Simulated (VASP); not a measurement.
# A VASP study of PmP (r2SCAN + D4 + U): structure first, properties next

Aim: relax PmP, then compute properties on the relaxed cell. The steps: rough relaxation of the start cell, relaxing cell and atoms (r2SCAN + D4 + U), density, ELF and potential (r2SCAN + D4 + U), band structure (r2SCAN + D4 + U), total and projected DOS (r2SCAN + D4 + U) and elastic constants (r2SCAN + D4 + U). The cell is invented: it takes the structure of a Materials Project entry for PmN (space group 225 there), with some of its atoms replaced by other elements, volume scaled by an estimate. It may not be a known or stable phase.

Main program and level: VASP 6.6.1; r2SCAN with D4, DFT+U (Pm f 4 eV), spin-polarised from a ferromagnetic start (one magnetic atom a cell); plane waves and PAW (Pm, P), in the first sound run; inputs show where later runs differ.

Report form: the programs' logs are mostly left out.

## 1. The starting structure

Before any relaxation, the start is as follows. The structure is cubic, space group Fm-3m (No. 225). The conventional cell has a = 5.667 Å, b = 5.667 Å, c = 5.667 Å, α = 90.00°, β = 90.00°, γ = 90.00°. Nearest to Pm lie 6 P at 2.83 Å. Nearest to P lie 6 Pm at 2.83 Å. It derives from PmN. it takes the structure of a Materials Project entry for PmN (space group 225 there), with some of its atoms replaced by other elements, volume scaled by an estimate. Farther neighbours are not listed.

## 2. Rough relaxation of the start cell

The start is only an estimate, so a cheap relaxation brings it near a minimum before any careful run. r2SCAN adds the kinetic-energy density, costs more than a GGA and is run with LASPH. A dispersion term adds the long-range attraction that semilocal functionals lack. D4 lets the coefficients depend on atomic charges too. A Hubbard U penalises fractional filling of the localised shell, which semilocal functionals favour.

The input, INCAR:

```
SYSTEM = PmP
PREC = Normal
ENCUT = 450
EDIFF = 1E-05
NELM = 60
ISMEAR = -1
SIGMA = 0.05
LREAL = .FALSE.
ALGO = Normal
METAGGA = R2SCAN
IVDW = 13
VDW_S6 = 1
VDW_S8 = 0.6018749
VDW_A1 = 0.51559235
VDW_A2 = 5.77342911
LASPH = .TRUE.
NBANDS = 17
ISPIN = 2
MAGMOM = 4 0
LDAU = .TRUE.
LDAUTYPE = 2
LDAUL = 3 -1
LDAUU = 4 0
LDAUJ = 0 0
LDAUPRINT = 1
LMAXMIX = 6
AMIX = 0.2
BMIX = 1E-04
AMIX_MAG = 0.8
BMIX_MAG = 1E-04
LORBIT = 11
LWAVE = .FALSE.
LCHARG = .FALSE.
IBRION = 2
NSW = 40
ISIF = 3
EDIFFG = -0.04
```

The input, POSCAR:

```
PmP
1.0
    0.0000000000      2.8335620000      2.8335620000
    2.8335620000      0.0000000000      2.8335620000
    2.8335620000      2.8335620000      0.0000000000
Pm P
1 1
Direct
    0.0000000000      0.0000000000      0.0000000000
    0.5000000000      0.5000000000      0.5000000000
```

The input, KPOINTS:

```
Automatic mesh
0
Gamma
5 5 5
0 0 0
```

The projector-augmented-wave data sets are Pm and P (PBE family, release 64).

Launch:

```bash
$ mpirun -np 1 vasp_std
```

It took 5.9 min on 1 MPI rank of AMD EPYC 7R43, shared host; peak memory 0.14 GiB.

The cell holds one magnetic atom, so no antiferromagnetic order fits into it. The k-mesh is coarse for a metal. DFT+U on an f shell has many metastable occupations, and no search among them was made. This relaxation is a rough one on cheap settings, only to bring the start near its minimum. The PAW data sets were made with PBE, which is usual practice but a small mismatch for other functionals. After so large a change of volume the plane waves of the start cell no longer fit, so the final stress carries a basis-set error. The run keeps the 48 symmetry operations of its start, so it cannot find a distortion of lower symmetry.

The steps of the relaxation:

```
step  energy less that of the first step (eV)  largest force (eV/Å)  pressure (GPa)  volume (Å³)
   1                                   0.0000                0.0000            8.68        45.50
   2                                   0.0196                0.0000           -5.13        54.11
   3                                  -0.0403                0.0000            1.38        49.01
   4                                  -0.0445                0.0000            0.02        49.98
```

```
conventional cell, symmetrised  before  after  change
                         a (Å)   5.667  5.847  +3.2 %
                         b (Å)   5.667  5.847  +3.2 %
                         c (Å)   5.667  5.847  +3.2 %
              volume (Å³/atom)   22.75  24.99  +9.8 %
```

The relaxed structure:

```cif
data_structure
_symmetry_space_group_name_H-M 'P 1'
_symmetry_Int_Tables_number 1
_cell_length_a 4.1346
_cell_length_b 4.1346
_cell_length_c 4.1346
_cell_angle_alpha 60.000
_cell_angle_beta 60.000
_cell_angle_gamma 60.000
_cell_volume 49.98
loop_
_atom_site_label
_atom_site_type_symbol
_atom_site_fract_x
_atom_site_fract_y
_atom_site_fract_z
_atom_site_occupancy
Pm1 Pm 0.00000 0.00000 0.00000 1
P2 P 0.50000 0.50000 0.50000 1
```

This step gave:

```
electrons                                         : 20
bands                                             : 17
irreducible k-points                              : 10
symmetry operations                               : 48
free energy (TOTEN)                               : -45.29 eV
energy at zero smearing                           : -45.26 eV
Fermi energy                                      : 5.699 eV
pressure                                          : 0.02072 GPa
moment of the cell, from the last line of the log : 4.040 μB
metallic                                          : yes
SCF cycles over all ionic steps                   : 93
```

Spin moment in the PAW sphere by atom:

```
atom  spin moment in the PAW sphere (μB)
 Pm1                                4.08
  P2                               -0.12
```

It ends with forces that vanish by symmetry and a pressure of 0.02 GPa.

## 3. Relaxing cell and atoms (r2SCAN + D4 + U)

Properties are meant for the cell that this level of theory prefers, so cell and atoms are relaxed first (ISIF = 3) until forces and stress are small; EDIFFG sets the threshold.

INCAR, as its differences from that of step 2:

```diff
@@ -1,6 +1,6 @@
 SYSTEM = PmP
-PREC = Normal
+PREC = Accurate
 ENCUT = 450
-EDIFF = 1E-05
-NELM = 60
+EDIFF = 1E-06
+NELM = 150
 ISMEAR = -1
@@ -34,4 +34,4 @@
 IBRION = 2
-NSW = 40
+NSW = 60
 ISIF = 3
-EDIFFG = -0.04
+EDIFFG = -0.01
```

The input, POSCAR:

```
PmP
1.0
    0.0000000000      2.9236352701      2.9236352701
    2.9236352701      0.0000000000      2.9236352701
    2.9236352701      2.9236352701      0.0000000000
Pm P
1 1
Direct
    0.0000000000      0.0000000000      0.0000000000
    0.5000000000      0.5000000000      0.5000000000
```

The input, KPOINTS:

```
Automatic mesh
0
Gamma
7 7 7
0 0 0
```

Launch:

```bash
$ mpirun -np 1 vasp_std
```

Elapsed: 12 min, on 1 MPI rank; peak memory 0.2 GiB.

Little changed from the start: no atom moved by 0.005 Å and no cell edge by 0.1 %.

Numbers from this step:

- irreducible k-points: 20
- free energy (TOTEN): -45.32 eV
- energy at zero smearing: -45.28 eV
- Fermi energy: 5.661 eV
- pressure: 0.03554 GPa
- moment of the cell, from the last line of the log: 4.017 μB
- SCF cycles over all ionic steps: 54

It ends with forces that vanish by symmetry and a pressure of 0.04 GPa.

## 4. Density, ELF and potential (r2SCAN + D4 + U)

A single point on the relaxed cell gives a clean self-consistent state, with density, ELF and potential written out.

INCAR, as its differences from that of step 3:

```diff
@@ -32,6 +32,5 @@
 LWAVE = .FALSE.
-LCHARG = .FALSE.
-IBRION = 2
-NSW = 60
-ISIF = 3
-EDIFFG = -0.01
+LCHARG = .TRUE.
+ISIF = 2
+LELF = .TRUE.
+LVHAR = .TRUE.
```

The input, POSCAR:

```
PmP
1.0
    0.0000000000      2.9244199204      2.9244199204
    2.9244199204      0.0000000000      2.9244199204
    2.9244199204      2.9244199204      0.0000000000
Pm P
1 1
Direct
    0.0000000000      0.0000000000      0.0000000000
    0.5000000000      0.5000000000      0.5000000000
```

KPOINTS is that of step 3.

Launch:

```bash
$ mpirun -np 1 vasp_std
```

Wall time 6 min (1 MPI rank); peak memory 0.18 GiB.

With spin, VASP writes an ELF for each channel.

Numbers from this step:

```
SCF cycles   : 28
Fermi energy : 5.660 eV
pressure     : 0.05770 GPa
```

Valence electrons inside each PAW sphere by angular momentum. Sphere charges, by row:

```
atom  s (e)  p (e)  d (e)  f (e)  tot (e)
 Pm1  2.015  5.601  0.499  4.117    12.23
  P2  1.026  1.555      0      0    2.582
```

Spin density in the ac plane of the conventional cell at fractional y = 0.000, with atoms of Pm and P within 0.2 Å of it.

Ten even steps from '_' (0.0 e/Å³) to '@' (6.0 e/Å³), each cell a mean:
```
##--________________________..**
....__________________________..
________________________________
________________________________
________________________________
________________________________
____________..--==::____________
____________..##@@==____________
____________..**##--____________
______________......____________
________________________________
________________________________
________________________________
________________________________
==::________________________..--
@@==________________________..##
```
Columns run along a (5.8 Å), rows up along c (5.8 Å), edges of the conventional cell, whose origin can differ from the input's. Atoms in or near the plane, at fractional coordinates: Pm at (0.00, 0.00), Pm at (0.50, 0.50), P at (0.50, 0.00), P at (0.00, 0.50).

Valence density in the ac plane of the conventional cell at fractional y = 0.000, with atoms of Pm and P within 0.2 Å of it. It is the smooth field of the valence electrons, not physical close to the nuclei.

Values in e/Å³, 16 rows by 16 columns, each cell a mean:
```
 5.4  4.2  1.5  0.4  0.3  0.5  0.7  0.3  0.2  0.6  0.6  0.3  0.3  0.8  2.9  5.2
 3.1  2.2  0.8  0.2  0.2  0.3  0.6  0.7  0.7  0.6  0.4  0.2  0.2  0.4  1.5  2.9
 0.9  0.6  0.2  0.1  0.1  0.2  0.3  0.5  0.5  0.4  0.2  0.1  0.1  0.2  0.4  0.8
 0.3  0.2  0.1  0.1  0.1  0.1  0.2  0.3  0.3  0.2  0.1  0.1  0.1  0.1  0.2  0.3
 0.3  0.3  0.2  0.1  0.1  0.1  0.2  0.4  0.4  0.3  0.1  0.1  0.1  0.1  0.2  0.3
 0.6  0.5  0.3  0.2  0.1  0.2  0.8  1.5  1.7  1.1  0.4  0.1  0.1  0.2  0.4  0.6
 0.5  0.7  0.5  0.3  0.2  0.6  2.2  4.2  4.4  3.3  1.1  0.3  0.2  0.4  0.6  0.6
-0.1  0.5  0.6  0.3  0.3  0.9  3.1  5.4  5.6  4.4  1.7  0.4  0.3  0.5  0.7  0.2
 0.2  0.6  0.6  0.3  0.3  0.8  2.9  5.2  5.4  4.2  1.5  0.4  0.3  0.5  0.7  0.3
 0.7  0.6  0.4  0.2  0.2  0.4  1.5  2.9  3.1  2.2  0.8  0.2  0.2  0.3  0.6  0.7
 0.5  0.4  0.2  0.1  0.1  0.2  0.4  0.8  0.9  0.6  0.2  0.1  0.1  0.2  0.3  0.5
 0.3  0.2  0.1  0.1  0.1  0.1  0.2  0.3  0.3  0.2  0.1  0.1  0.1  0.1  0.2  0.3
 0.4  0.3  0.1  0.1  0.1  0.1  0.2  0.3  0.3  0.3  0.2  0.1  0.1  0.1  0.2  0.4
 1.7  1.1  0.4  0.1  0.1  0.2  0.4  0.6  0.6  0.5  0.3  0.2  0.1  0.2  0.8  1.5
 4.4  3.3  1.1  0.3  0.2  0.4  0.6  0.6  0.5  0.7  0.5  0.3  0.2  0.6  2.2  4.2
 5.6  4.4  1.7  0.4  0.3  0.5  0.7  0.2 -0.1  0.5  0.6  0.3  0.3  0.9  3.1  5.4
```
Columns run along a (5.8 Å), rows up along c (5.8 Å), edges of the conventional cell, whose origin can differ from the input's. Atoms in or near the plane, at fractional coordinates: Pm at (0.00, 0.00), Pm at (0.50, 0.50), P at (0.50, 0.00), P at (0.00, 0.50).

ELF of up spins in the ac plane of the conventional cell at fractional y = 0.000, with atoms of Pm and P within 0.2 Å of it. It is the smooth field of the valence electrons, not physical close to the nuclei.

Values, 16 rows by 16 columns, each cell a mean:
```
0.64 0.79 0.65 0.27 0.43 0.79 0.76 0.50 0.40 0.67 0.82 0.64 0.24 0.47 0.77 0.70
0.75 0.78 0.56 0.18 0.38 0.75 0.82 0.76 0.74 0.81 0.81 0.59 0.18 0.36 0.73 0.77
0.48 0.44 0.22 0.09 0.29 0.62 0.75 0.79 0.79 0.77 0.70 0.45 0.12 0.14 0.36 0.47
0.25 0.21 0.15 0.11 0.16 0.29 0.38 0.43 0.44 0.40 0.33 0.21 0.11 0.12 0.18 0.24
0.65 0.62 0.53 0.33 0.11 0.09 0.18 0.27 0.29 0.23 0.12 0.08 0.21 0.45 0.59 0.64
0.81 0.81 0.77 0.53 0.15 0.22 0.56 0.65 0.64 0.63 0.39 0.12 0.33 0.70 0.81 0.82
0.61 0.75 0.81 0.62 0.21 0.44 0.78 0.79 0.75 0.81 0.63 0.23 0.40 0.77 0.81 0.67
0.27 0.61 0.81 0.65 0.25 0.48 0.75 0.64 0.50 0.75 0.64 0.29 0.44 0.79 0.74 0.40
0.40 0.67 0.82 0.64 0.24 0.47 0.77 0.70 0.64 0.79 0.65 0.27 0.43 0.79 0.76 0.50
0.74 0.81 0.81 0.59 0.18 0.36 0.73 0.77 0.75 0.78 0.56 0.18 0.38 0.75 0.82 0.76
0.79 0.77 0.70 0.45 0.12 0.14 0.36 0.47 0.48 0.44 0.22 0.09 0.29 0.62 0.75 0.79
0.44 0.40 0.33 0.21 0.11 0.12 0.18 0.24 0.25 0.21 0.15 0.11 0.16 0.29 0.38 0.43
0.29 0.23 0.12 0.08 0.21 0.45 0.59 0.64 0.65 0.62 0.53 0.33 0.11 0.09 0.18 0.27
0.64 0.63 0.39 0.12 0.33 0.70 0.81 0.82 0.81 0.81 0.77 0.53 0.15 0.22 0.56 0.65
0.75 0.81 0.63 0.23 0.40 0.77 0.81 0.67 0.61 0.75 0.81 0.62 0.21 0.44 0.78 0.79
0.50 0.75 0.64 0.29 0.44 0.79 0.74 0.40 0.27 0.61 0.81 0.65 0.25 0.48 0.75 0.64
```
Columns run along a (5.8 Å), rows up along c (5.8 Å), edges of the conventional cell, whose origin can differ from the input's. Atoms in or near the plane, at fractional coordinates: Pm at (0.00, 0.00), Pm at (0.50, 0.50), P at (0.50, 0.00), P at (0.00, 0.50).

In this run the pressure is 0.06 GPa, small enough to go on.

## 5. Band structure (r2SCAN + D4 + U)

This step: r2SCAN with D4, DFT+U (Pm f 4 eV), spin-polarised from a ferromagnetic start; plane waves and PAW (Pm, P); invented cell (VASP 6.6.1).

The mesh alone shows little of the dispersion and can miss band extrema, so KPOINTS_OPT adds a path through the symmetry points after the self-consistent cycle.

INCAR, as its differences from that of step 4:

```diff
@@ -16,5 +16,5 @@
 LASPH = .TRUE.
-NBANDS = 17
+NBANDS = 23
 ISPIN = 2
-MAGMOM = 4 0
+MAGMOM = 4.073 -0.128
 LDAU = .TRUE.
@@ -32,5 +32,2 @@
 LWAVE = .FALSE.
-LCHARG = .TRUE.
-ISIF = 2
-LELF = .TRUE.
-LVHAR = .TRUE.
+LCHARG = .FALSE.
```

POSCAR is that of step 4.

KPOINTS is that of step 4.

The input, KPOINTS_OPT:

```
Line mode
16
Line-mode
Reciprocal
  0.00000000   0.00000000   0.00000000 GAMMA
  0.50000000   0.00000000   0.50000000 X

  0.50000000   0.00000000   0.50000000 X
  0.50000000   0.25000000   0.75000000 W

  0.50000000   0.25000000   0.75000000 W
  0.37500000   0.37500000   0.75000000 K

  0.37500000   0.37500000   0.75000000 K
  0.00000000   0.00000000   0.00000000 GAMMA

  0.00000000   0.00000000   0.00000000 GAMMA
  0.50000000   0.50000000   0.50000000 L

  0.50000000   0.50000000   0.50000000 L
  0.62500000   0.25000000   0.62500000 U

  0.62500000   0.25000000   0.62500000 U
  0.50000000   0.25000000   0.75000000 W

  0.50000000   0.25000000   0.75000000 W
  0.50000000   0.50000000   0.50000000 L

  0.50000000   0.50000000   0.50000000 L
  0.37500000   0.37500000   0.75000000 K

  0.62500000   0.25000000   0.62500000 U
  0.50000000   0.00000000   0.50000000 X
```

Launch:

```bash
$ mpirun -np 1 vasp_std
```

Run time: 24 min. Hardware: 1 MPI rank; peak memory 0.2 GiB.

Spin-orbit coupling is off here; with elements this heavy it splits and shifts levels by tenths of an eV or more.

Numbers from this step:

```
bands    : 23
pressure : -0.001828 GPa
```

(Part 1 of 2 ends here.)

[Lines on the potential files, build, host, timing and source positions are cut from VASP's logs without a mark.]

[Logs are printed without paths, hosts, clocks, repeated set-up lines and the standing remarks that a program may print on its own settings, such as how far it seeks lower states.]

[Hosts, paths, dates, database ids (printed as entryN), source tags and the programs' standing remarks are cut or masked in the printed files.]

[A measured line is paired with the nearest computed mode of its activity, which favours agreement.]

[In band tables of VASP the shares of atoms and orbitals are scaled to a sum of 1 inside the atoms' spheres.]
